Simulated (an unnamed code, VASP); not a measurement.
# Cross-check of Ni8P (P/Ni(100)) between VASP and the unnamed code, part 2 of 3

Wanted: the spread between two codes on one cell, functional and k mesh. Of the first pair: The structure shown is the start of the unnamed-code relaxation below; VASP solves that cell, so the two are compared at the walk's first step.

VASP 6.6.1 and the unnamed code.

So far: The structure; the unnamed code: relaxation, PBE.

**3. VASP: single point, PBE, start cell, pair 1**

Level of this step: PBE, spin-polarised from a ferromagnetic start; plane waves and PAW (Ni, P) (VASP).

The same cell, functional, mesh and smearing now go to VASP, with its own data sets.

Lines of VASP's logs that name or quote its potential files are left out.

INCAR

```
SYSTEM = Ni8P
PREC = Accurate
ENCUT = 520
EDIFF = 1E-06
NELM = 200
ISMEAR = -1
SIGMA = 0.1
LREAL = .FALSE.
ALGO = Normal
GGA = PE
NBANDS = 119
ISPIN = 2
MAGMOM = 0.79 0.67 0.52 0.07 0.74 0.67 0.56 0.07 0.74 0.67 0.56 0.07 0.79 0.67 0.52 0.07 -0 -0
LASPH = .TRUE.
LMAXMIX = 4
LORBIT = 11
LWAVE = .FALSE.
LCHARG = .FALSE.
ISIF = 2
LDIPOL = .TRUE.
IDIPOL = 3
DIPOL = 0.5 0.5 0.487
LVHAR = .TRUE.
GGA_COMPAT = .FALSE.
NELMDL = -8
KPAR = 4
```

POSCAR

```
Ni8P
1.0
    4.9780317396      0.0000000000      0.0000000000
    0.0000000000      4.9780317396      0.0000000000
    0.0000000000      0.0000000000     24.8367041378
Ni P
16 2
Direct
    0.2500000262      0.2500000262      0.3623669208
    0.0000000261      0.0000000262      0.4332297853
    0.2500000262      0.2500000262      0.5049843945
    0.0000000261      0.0000000262      0.5731686830
    0.2500000262      0.7500000262      0.3623669208
    0.0000000261      0.5000000262      0.4332297853
    0.2500000262      0.7500000262      0.5049843945
    0.0000000261      0.5000000262      0.5731686830
    0.7500000261      0.2500000262      0.3623669208
    0.5000000261      0.0000000262      0.4332297853
    0.7500000261      0.2500000262      0.5049843945
    0.5000000261      0.0000000262      0.5731686830
    0.7500000261      0.7500000262      0.3623669208
    0.5000000261      0.5000000262      0.4332297853
    0.7500000261      0.7500000262      0.5049843945
    0.5000000261      0.5000000262      0.5731686830
    0.2500000262      0.2500000262      0.6376330737
    0.7500000261      0.7500000262      0.6376330737
```

KPOINTS

```
Automatic mesh
0
Gamma
6 6 1
0 0 0
```

PAW data sets: Ni and P (PBE family, release 64).

Run with:

```sh
$ mpirun -np 4 vasp_std
```

Numbers of over 12 decimals in the logs are rounded to 6 here.

The log of the run:

```text
[banner, memory and clock lines left out]
running    4 mpi-ranks, on    1 nodes
 distrk:  each k-point on    1 cores,    4 groups
 distr:  one band on    1 cores,    1 groups

 POSCAR found type information on POSCAR NiP
 POSCAR found :  2 types and      18 ions
|                                                                             |
|               ----> ADVICE to this user running VASP <----                  |
|                                                                             |
|     You have a (more or less) 'large supercell' and for larger cells it     |
|     might be more efficient to use real-space projection operators.         |
|     Therefore, try LREAL= Auto in the INCAR file.                           |
|     Mind: For very accurate calculation, you might also keep the            |
|     reciprocal projection scheme (i.e. LREAL=.FALSE.).                      |
|                                                                             |

 LDA part: xc-table for (Slater+PW92), standard interpolation
 POSCAR, INCAR and KPOINTS ok, starting setup
 FFT: planning ... GRIDC
 FFT: planning ... GRID_SOFT
 FFT: planning ... GRID
 WAVECAR not read
 entering main loop
       N       E                     dE             d eps       ncg     rms          rms(c)
DAV:   1     0.127966036821E+04    0.12797E+04   -0.72104E+04  4760   0.145E+03
DAV:   2     0.193308524042E+02   -0.12603E+04   -0.11890E+04  4760   0.334E+02
DAV:   3    -0.105555766667E+03   -0.12489E+03   -0.11272E+03  5139   0.141E+02
DAV:   4    -0.111487376031E+03   -0.59316E+01   -0.58099E+01  5304   0.301E+01
DAV:   5    -0.111642011420E+03   -0.15464E+00   -0.15447E+00  5697   0.383E+00
DAV:   6    -0.111647580955E+03   -0.55695E-02   -0.55692E-02  6338   0.729E-01
DAV:   7    -0.111647883239E+03   -0.30228E-03   -0.30228E-03  6456   0.132E-01
DAV:   8    -0.111647893605E+03   -0.10366E-04   -0.10366E-04  6474   0.233E-02    0.403E+01
DAV:   9    -0.137265994046E+03   -0.25618E+02   -0.17477E+02  5619   0.151E+02    0.572E+01
DAV:  10    -0.150461996039E+03   -0.13196E+02   -0.98916E+01  6206   0.160E+02    0.718E+01
DAV:  11    -0.115016053072E+03    0.35446E+02   -0.61899E+01  7273   0.110E+02    0.529E+01
DAV:  12    -0.101557834363E+03    0.13458E+02   -0.59380E+01  5763   0.775E+01    0.344E+01
DAV:  13    -0.100903930452E+03    0.65390E+00   -0.28847E+01  5714   0.785E+01    0.324E+01
DAV:  14    -0.954698771100E+02    0.54341E+01   -0.14647E+01  5287   0.385E+01    0.169E+01
[...]
DAV:  43    -0.949561904686E+02   -0.61246E-04   -0.48774E-07  3423   0.339E-03    0.292E-03
DAV:  44    -0.949562292332E+02   -0.38765E-04   -0.31211E-07  3339   0.331E-03    0.147E-03
DAV:  45    -0.949562423891E+02   -0.13156E-04   -0.98214E-08  3203   0.148E-03    0.124E-03
DAV:  46    -0.949562569157E+02   -0.14527E-04   -0.57822E-08  3173   0.146E-03    0.522E-04
DAV:  47    -0.949562731729E+02   -0.16257E-04   -0.11128E-07  3216   0.126E-03    0.116E-03
DAV:  48    -0.949562793632E+02   -0.61904E-05   -0.35551E-08  3258   0.105E-03    0.491E-04
DAV:  49    -0.949562808359E+02   -0.14727E-05   -0.10215E-08  3128   0.389E-04    0.307E-04
DAV:  50    -0.949562811535E+02   -0.31766E-06   -0.42054E-09  3121   0.315E-04
   1 F= -.94956281E+02 E0= -.94504214E+02  d E =-.904134E+00  mag=     7.9937
```

Hardware: 4 MPI ranks of Intel Xeon 6975P-C (Granite Rapids), shared host.

From OUTCAR (step 3):

```text
ion  position               nearest neighbor table
   1  0.250  0.250  0.362-   9 2.49  10 2.49  14 2.49   5 2.49   5 2.49   2 2.49   6 2.49   9 2.49

  LATTYP: Found a simple tetragonal cell.
 ALAT       =     4.9780317396
 C/A-ratio  =     4.9892619085

 Subroutine GETGRP returns: Found  8 space group operations
 (whereof  4 operations were pure point group operations)

The static configuration has the point symmetry C_2v.
 The point group associated with its full space group is C_4v.

 Found     10 irreducible k-points:

   k-points           NKPTS =     10   k-points in BZ     NKDIM =     10   number of bands    NBANDS=    119

   dimension x,y,z NGX =    40 NGY =   40 NGZ =  192
   dimension x,y,z NGXF=    80 NGYF=   80 NGZF=  384

   ENCUT  =  520.0 eV  38.22 Ry    6.18 a.u.   9.26  9.26 46.18*2*pi/ulx,y,z

   NELECT =     170.0000    total number of electrons

 k-points in reciprocal lattice and weights: Automatic mesh
   0.00000000  0.00000000  0.00000000       0.028
   0.16666667  0.00000000  0.00000000       0.111
   0.33333333  0.00000000  0.00000000       0.111
   0.50000000  0.00000000  0.00000000       0.056
   0.16666667  0.16666667  0.00000000       0.111
   0.33333333  0.16666667  0.00000000       0.222
   0.50000000  0.16666667  0.00000000       0.111
   0.33333333  0.33333333  0.00000000       0.111
   0.50000000  0.33333333  0.00000000       0.111
   0.50000000  0.50000000  0.00000000       0.028

 dipolmoment           0.000000      0.000000      0.042372 electrons x Angstroem

 average (electrostatic) potential at core
       1 -91.3424       2 -91.6234       3 -91.5162       4 -91.6945       5 -91.3136
       6 -91.6234       7 -91.6440       8 -91.6945       9 -91.3136      10 -91.6234
      11 -91.6440      12 -91.6945      13 -91.3424      14 -91.6234      15 -91.5162
      16 -91.6945      17 -89.0244      18 -89.0244

 E-fermi :  -0.2724

 spin component 1
 k-point     1 :       0.0000    0.0000    0.0000
  band No.  band energies     occupation
    ...
     85      -0.6133      0.96800
     86      -0.5617      0.94752
     87      -0.5041      0.91026
     88      -0.4832      0.89173
     89      -0.4676      0.87565
     90       0.1465      0.01494
     91       0.4049      0.00114
     92       0.4049      0.00114
     93       0.6103      0.00015
     94       0.7033      0.00006
    ...

 k-point     2 :       0.1667    0.0000    0.0000
  band No.  band energies     occupation
    ...
     85      -0.7242      0.98921
     86      -0.6266      0.97186
     87      -0.6044      0.96511
     88      -0.3750      0.73616
     89      -0.3184      0.61316
     90      -0.1651      0.25496
     91      -0.0645      0.11115
     92       0.6402      0.00011
     93       0.6861      0.00007
     94       0.7126      0.00005
    ...

 k-point     3 :       0.3333    0.0000    0.0000
  band No.  band energies     occupation
    ...
     84      -0.8065      0.99523
     85      -0.7600      0.99243
     86      -0.7460      0.99131
     87      -0.7288      0.98969
     88      -0.6851      0.98412
     89      -0.0990      0.15015
     90       0.0121      0.05494
     91       0.1347      0.01678
     92       0.4115      0.00107
     93       0.6099      0.00015
    ...

 k-point     4 :       0.5000    0.0000    0.0000
  band No.  band energies     occupation
    ...
     84      -0.8046      0.99514
     85      -0.7705      0.99318
     86      -0.7705      0.99318
     87      -0.7543      0.99199
     88      -0.7543      0.99199
     89       0.0067      0.05782
     90       0.0067      0.05782
     91       0.1444      0.01525
     92       0.1444      0.01525
     93       1.1466      0.00000
    ...

 k-point     5 :       0.1667    0.1667    0.0000
  band No.  band energies     occupation
    ...
     85      -0.6676      0.98114
     86      -0.6508      0.97778
     87      -0.5919      0.96067
     88      -0.4196      0.81341
     89      -0.3378      0.65798
     90      -0.1722      0.26857
     91      -0.1601      0.24550
     92      -0.1305      0.19491
     93       0.2204      0.00719
     94       0.6430      0.00011
    ...

 k-point     6 :       0.3333    0.1667    0.0000
  band No.  band energies     occupation
    ...
     85      -0.8247      0.99602
     86      -0.8050      0.99516
     87      -0.7183      0.98856
     88      -0.5580      0.94563
     89      -0.3495      0.68369
     90      -0.2142      0.35856
     91      -0.0606      0.10742
     92       0.3141      0.00283
     93       0.6719      0.00008
     94       0.9591      0.00000
    ...

  Total       -7.2613505     -7.2613505     -7.3193936      0.0000000      0.0000000      0.0000000
  in kB      -18.9024761    -18.9024761    -19.0535717      0.0000000      0.0000000      0.0000000
  external PRESSURE =     -18.9528413 kB  Pullay stress =       0.0000000 kB

  energy-cutoff  :      520.00
  volume of cell :      615.47
      direct lattice vectors                 reciprocal lattice vectors
     4.978031740  0.000000000  0.000000000     0.200882608  0.000000000  0.000000000
     0.000000000  4.978031740  0.000000000     0.000000000  0.200882608  0.000000000
     0.000000000  0.000000000 24.836704138     0.000000000  0.000000000  0.040262991

 POSITION                                       TOTAL-FORCE (eV/Angst)
 -----------------------------------------------------------------------------------
      1.24451      1.24451      9.00000         0.000000     -0.000000      0.329763
      0.00000      0.00000     10.76000         0.000000     -0.000000     -0.272574
      1.24451      1.24451     12.54215         0.000000     -0.000000     -0.604607
      0.00000      0.00000     14.23562        -0.000000      0.000000      1.599857
      1.24451      3.73352      9.00000         0.000000     -0.000000      0.360103
      0.00000      2.48902     10.76000        -0.000000      0.000000     -0.272574
      1.24451      3.73352     12.54215         0.000000     -0.000000     -0.433715
      0.00000      2.48902     14.23562        -0.000000     -0.000000      1.599857
      3.73352      1.24451      9.00000         0.000000     -0.000000      0.360103
      2.48902      0.00000     10.76000        -0.000000      0.000000     -0.272574
      3.73352      1.24451     12.54215         0.000000     -0.000000     -0.433715
      2.48902      0.00000     14.23562        -0.000000     -0.000000      1.599857
      3.73352      3.73352      9.00000         0.000000     -0.000000      0.329763
      2.48902      2.48902     10.76000         0.000000     -0.000000     -0.272574
      3.73352      3.73352     12.54215         0.000000     -0.000000     -0.604607
      2.48902      2.48902     14.23562        -0.000000      0.000000      1.599857
      1.24451      1.24451     15.83670        -0.000000      0.000000     -2.306110
      3.73352      3.73352     15.83670        -0.000000      0.000000     -2.306110
 -----------------------------------------------------------------------------------
    total drift:                                0.000002      0.000001     -0.000422

  FREE ENERGIE OF THE ION-ELECTRON SYSTEM (eV)
  ---------------------------------------------------
  free  energy   TOTEN  =       -94.9562811535 eV

  energy  without entropy=      -94.0521475292  energy(sigma->0) =      -94.50421434

 vacuum level on the upper side and lower side of the slab         4.927         4.618

 total charge
# of ion       s       p       d       tot
------------------------------------------
    1        0.471   0.336   8.311   9.118
    2        0.489   0.488   8.308   9.286
    3        0.499   0.501   8.346   9.346
    4        0.492   0.512   8.337   9.340
    5        0.468   0.336   8.317   9.121
    6        0.489   0.488   8.308   9.286
    7        0.503   0.511   8.315   9.329
    8        0.492   0.512   8.337   9.340
    9        0.468   0.336   8.317   9.121
   10        0.489   0.488   8.308   9.286
   11        0.503   0.511   8.315   9.329
   12        0.492   0.512   8.337   9.340
   13        0.471   0.336   8.311   9.118
   14        0.489   0.488   8.308   9.286
   15        0.499   0.501   8.346   9.346
   16        0.492   0.512   8.337   9.340
   17        1.108   1.255   0.000   2.363
   18        1.108   1.255   0.000   2.363
--------------------------------------------------
tot         10.023   9.877 133.159 153.059

 magnetization (x)
# of ion       s       p       d       tot
------------------------------------------
    1        0.002  -0.019   0.779   0.762
    2       -0.006  -0.021   0.665   0.638
    3       -0.005  -0.017   0.481   0.459
    4       -0.002  -0.012   0.193   0.178
    5       -0.006  -0.017   0.730   0.706
    6       -0.006  -0.021   0.665   0.638
    7       -0.004  -0.017   0.571   0.550
    8       -0.002  -0.012   0.193   0.178
    9       -0.006  -0.017   0.730   0.706
   10       -0.006  -0.021   0.665   0.638
   11       -0.004  -0.017   0.571   0.550
   12       -0.002  -0.012   0.193   0.178
   13        0.002  -0.019   0.779   0.762
   14       -0.006  -0.021   0.665   0.638
   15       -0.005  -0.017   0.481   0.459
   16       -0.002  -0.012   0.193   0.178
   17       -0.000  -0.012   0.000  -0.012
   18       -0.000  -0.012   0.000  -0.012
--------------------------------------------------
tot         -0.060  -0.297   8.554   8.197

[... 6 further parts left out ...]
```

The magnetic state follows from one typed start and may not be the lowest.

**4. Comparison**

Known differences besides the potentials themselves: VASP starts from the moments at which the unnamed code ended; the data sets hold 298 valence electrons in the unnamed code (on its default PAW (the set named soft_2) files) and 170 in VASP; the cutoff is 420 eV in the unnamed code and 520 eV in VASP. Total energies have different zeros and are not compared.

Forces on 9 of the 18 atoms, those with the largest forces and the largest differences (eV/Å; atoms numbered as in POSCAR):

| atom | unnamed code x, y, z | VASP x, y, z |
| --- | --- | --- |
| Ni3 | 0.000, 0.000, -0.614 | 0.000, 0.000, -0.605 |
| Ni4 | 0.000, 0.000, 1.604 | 0.000, 0.000, 1.600 |
| Ni5 | 0.000, 0.000, 0.370 | 0.000, 0.000, 0.360 |
| Ni8 | 0.000, 0.000, 1.604 | 0.000, 0.000, 1.600 |
| Ni9 | 0.000, 0.000, 0.370 | 0.000, 0.000, 0.360 |
| Ni12 | 0.000, 0.000, 1.604 | 0.000, 0.000, 1.600 |
| Ni16 | 0.000, 0.000, 1.604 | 0.000, 0.000, 1.600 |
| P17 | 0.000, 0.000, -2.297 | 0.000, 0.000, -2.306 |
| P18 | 0.000, 0.000, -2.297 | 0.000, 0.000, -2.306 |

The forces differ by 4.4 meV/Å r.m.s., which is 0.7 % of the r.m.s. force of 0.649 eV/Å (both taken over all components). Moments aren't recorded for both runs of this pair, so they may hold unlike magnetic states. Where the cell holds vacuum, a pressure given here is an average over it and none of the material.

**5. The unnamed code: relaxation, PBE**

This run makes the geometry at which the two programs are then compared.

The structure compared here is the end of the unnamed-code relaxation.

This is the run of step 2 again, met here at its other cell.

(Part 2 of 3 ends here.)

[Lines on the potential files, build, host, timing and source positions are cut from VASP's logs without a mark.]

[Logs are printed without paths, hosts, clocks, repeated set-up lines and the standing remarks that a program may print on its own settings, such as how far it seeks lower states.]

[Hosts, paths, dates, database ids (printed as entryN), source tags and the programs' standing remarks are cut or masked in the printed files.]

[VASP runs that did not converge can be left out without a line of their own.]
